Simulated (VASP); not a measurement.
Data:

```
Sn27Se26
1.0
    0.00000     9.07559     9.07559
    9.07559     0.00000     9.07559
    9.07559     9.07559     0.00000
Sn Se
27 26
Cartesian
  0.00000   0.00000   0.00000
  3.02519   3.02519   0.00000
  6.05039   6.05039   0.00000
  3.02519   0.00000   3.02519
  6.05039   3.02519   3.02519
  9.07559   6.05039   3.02519
  6.05039   0.00000   6.05039
  9.07559   3.02519   6.05039
 12.10079   6.05039   6.05039
  0.00000   3.02519   3.02519
  3.02519   6.05039   3.02519
  6.05039   9.07559   3.02519
  3.02519   3.02519   6.05039
  6.05039   6.05039   6.05039
  9.09679   9.04659   6.07063
  6.05039   3.02519   9.07559
  9.09276   6.08740   9.07361
 12.08080   9.05219   9.08499
  0.00000   6.05039   6.05039
  3.02519   9.07559   6.05039
  6.05039  12.10079   6.05039
  3.02519   6.05039   9.07559
  6.03605   9.07016   9.08485
  9.08395  12.11264   9.09335
  6.05039   6.05039  12.10079
  9.05841   9.11892  12.10992
 12.10079  12.10079  12.10079
  3.02520   3.02520   3.02520
  6.05039   6.05039   3.02520
  9.07559   9.07559   3.02520
  6.05039   3.02520   6.05039
  9.07559   6.05039   6.05039
 12.10078   9.07559   6.05039
  9.07559   3.02520   9.07559
 12.10078   6.05039   9.07559
 15.12597   9.07559   9.07559
  3.02520   6.05039   6.05039
  6.05039   9.07559   6.05039
  9.07559  12.10078   6.05039
  6.05039   6.05039   9.07559
 12.10078  12.10078   9.07559
  9.07559   6.05039  12.10078
 12.10078   9.07559  12.10078
 15.12597  12.10078  12.10078
  3.02520   9.07559   9.07559
  6.05039  12.10078   9.07559
  9.07559  15.12597   9.07559
  6.05039   9.07559  12.10078
  9.07559  12.10078  12.10078
 12.10078  15.12597  12.10078
  9.07559   9.07559  15.12597
 12.10078  12.10078  15.12597
 15.12597  15.12597  15.12597
```

Level of theory: PBE GGA, VASP's PBE PAW potentials (set 64) (plane waves; VASP 6.6.1). Run with PREC = Normal, LREAL = Auto, ISYM = 0, EDIFF = 1E-5, 400 eV cut-off, 1×1×1 Γ-centred mesh, Gaussian smearing of 0.050 eV, potentials Sn Se.

The supercell is sampled at Γ alone, which is coarse: total energies, pressure and levels can be off, energies of defects by several tenths of an eV.

### Question
The ions are relaxed. Which structure does the run end with?

### Answer

```
Sn27Se26
1.0
    0.00000     9.07559     9.07559
    9.07559     0.00000     9.07559
    9.07559     9.07559     0.00000
Sn Se
27 26
Direct
  0.01044   0.99738   0.99622
  0.99389   0.00041   0.33370
  0.99421   0.00105   0.67143
  0.99360   0.33555   0.99860
  0.99600   0.33602   0.33345
  0.99339   0.33581   0.67113
  0.99490   0.67333   0.99831
  0.99426   0.67278   0.33394
  0.98226   0.67340   0.67243
  0.32866   0.00290   0.00097
  0.32359   0.00293   0.33630
  0.32917   0.00330   0.66592
  0.32417   0.33824   0.00030
  0.32433   0.33879   0.33679
  0.34163   0.38116   0.63822
  0.32892   0.66852   0.00104
  0.33940   0.64214   0.37838
  0.34047   0.64115   0.63839
  0.65335   0.00495   0.00285
  0.65334   0.00459   0.33947
  0.65578   0.00770   0.66837
  0.65325   0.34095   0.00278
  0.67340   0.33438   0.33252
  0.67314   0.33359   0.65993
  0.65509   0.67071   0.00571
  0.67273   0.66251   0.33184
  0.65466   0.67000   0.66788
  0.17381   0.16235   0.16448
  0.17420   0.16252   0.49967
  0.16828   0.15287   0.83968
  0.17396   0.49719   0.16492
  0.17070   0.49906   0.50138
  0.17111   0.49900   0.82937
  0.16622   0.83830   0.15528
  0.16957   0.82882   0.50100
  0.16621   0.83837   0.84081
  0.50358   0.16434   0.16650
  0.50573   0.16520   0.49951
  0.50607   0.16561   0.83020
  0.50659   0.49651   0.16864
  0.50628   0.49635   0.82916
  0.50704   0.82764   0.16845
  0.50683   0.82745   0.49744
  0.50745   0.82930   0.83188
  0.83215   0.17496   0.17620
  0.84379   0.16092   0.49800
  0.83229   0.17503   0.81699
  0.84415   0.49541   0.16316
  0.84376   0.49541   0.49817
  0.83827   0.49504   0.83341
  0.83335   0.81616   0.17552
  0.83800   0.83148   0.49732
  0.83825   0.83183   0.83412
```

### Question
How much energy does the relaxation gain?

### Answer
The energy (σ→0) changes by -15.4 meV/atom, in 45 ionic steps.

```tsv
step	E(σ→0) (eV)	max force (eV/Å)	pressure (GPa)	volume (Å³)
1	-220.5597	0.144	-1.64	1495.04
2	-220.5691	0.165	-1.65	1495.04
3	-220.5947	0.229	-1.67	1495.04
4	-220.6284	0.331	-1.73	1495.04
5	-220.6342	0.339	-1.74	1495.04
6	-220.6514	0.363	-1.75	1495.04
7	-220.6845	0.396	-1.76	1495.04
8	-220.7361	0.410	-1.79	1495.04
9	-220.7552	0.470	-1.83	1495.04
10	-220.7614	0.393	-1.81	1495.04
11	-220.7948	0.401	-1.83	1495.04
12	-220.8734	0.414	-1.84	1495.04
13	-220.9066	0.450	-1.82	1495.04
14	-220.9170	0.438	-1.83	1495.04
15	-220.9836	0.355	-1.83	1495.04
16	-221.1175	0.276	-1.79	1495.04
17	-221.0819	0.390	-1.60	1495.04
18	-221.1524	0.210	-1.74	1495.04
19	-221.1980	0.192	-1.71	1495.04
20	-221.2773	0.206	-1.60	1495.04
21	-221.2823	0.243	-1.55	1495.04
22	-221.3131	0.119	-1.50	1495.04
23	-221.3208	0.115	-1.46	1495.04
24	-221.3364	0.065	-1.45	1495.04
25	-221.3431	0.057	-1.44	1495.04
```

The cell is a supercell with a defect, built from a database entry that may be metastable or hypothetical: vac_Se. The run is not spin-polarised, so no state with unpaired spins was tried.
